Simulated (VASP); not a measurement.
Data:

```
AlInSb2
1.0
    0.00257     6.33854     6.33854
    6.34112     0.00000     6.34111
    3.17056     3.17056     0.00000
In Sb Al
2 4 2
Direct
  0.99840   0.00053   0.00107
  0.99840   0.50053   0.00107
  0.13744   0.12085   0.24170
  0.13744   0.62085   0.24170
  0.61288   0.12904   0.25808
  0.61288   0.62904   0.25808
  0.50127   0.99958   0.99915
  0.50127   0.49958   0.99915
```

Computed with PBEsol GGA, VASP's PBE PAW potentials (set 64) (plane waves; VASP). Run with 400 eV cut-off, 4×4×7 Γ-centred mesh, tetrahedra with Blöchl corrections, potentials In_d Sb Al.

Unless said otherwise, spin-orbit coupling is left out, though it shifts the bands of the heavy elements here.

Q: Tabulate the total density of states (states/eV per cell) against energy (eV; zero at the valence-band maximum or, without a gap, the Fermi level).

A: 
```
E (eV) | DOS (states/eV)
   -10.00 | ####### 2.14
    -9.60 | ############### 4.73
    -9.31 | ######################### 8.12
    -8.91 | ############################## 9.62
    -8.62 |  0.00
    -8.22 |  0.00
    -7.83 |  0.00
    -7.53 |  0.00
    -7.13 |  0.00
    -6.84 |  0.00
    -6.44 |  0.00
    -6.15 |  0.00
    -5.75 | #### 1.23
    -5.36 | ################## 5.93
    -5.06 | ############ 3.89
    -4.67 | ####### 2.40
    -4.37 | ###### 1.77
    -3.97 | ### 0.85
    -3.58 | ## 0.77
    -3.28 | ####### 2.24
    -2.89 | ################### 6.23
    -2.59 | ################### 6.08
    -2.20 | ######################## 7.62
    -1.80 | ######################### 8.18
    -1.51 | ################### 6.11
    -1.11 | ################### 6.09
    -0.81 | ########## 3.09
    -0.42 | ###### 1.88
    -0.02 |  0.02
     0.27 |  0.00
     0.67 |  0.06
     0.96 | ## 0.61
     1.36 | ########## 3.33
     1.65 | ###################### 6.97
```
The table stops at 1.65 eV because only 31 bands were computed for the 52 electrons, too few empty ones to give the density of states higher up.
Within 2 eV below the valence-band maximum the largest weight inside VASP's projection spheres is Sb p, then In p.

The structure was generated: Al2In2Sb4 was put into an ordered model structure (R3m), which need not be its known phase. It was relaxed first.
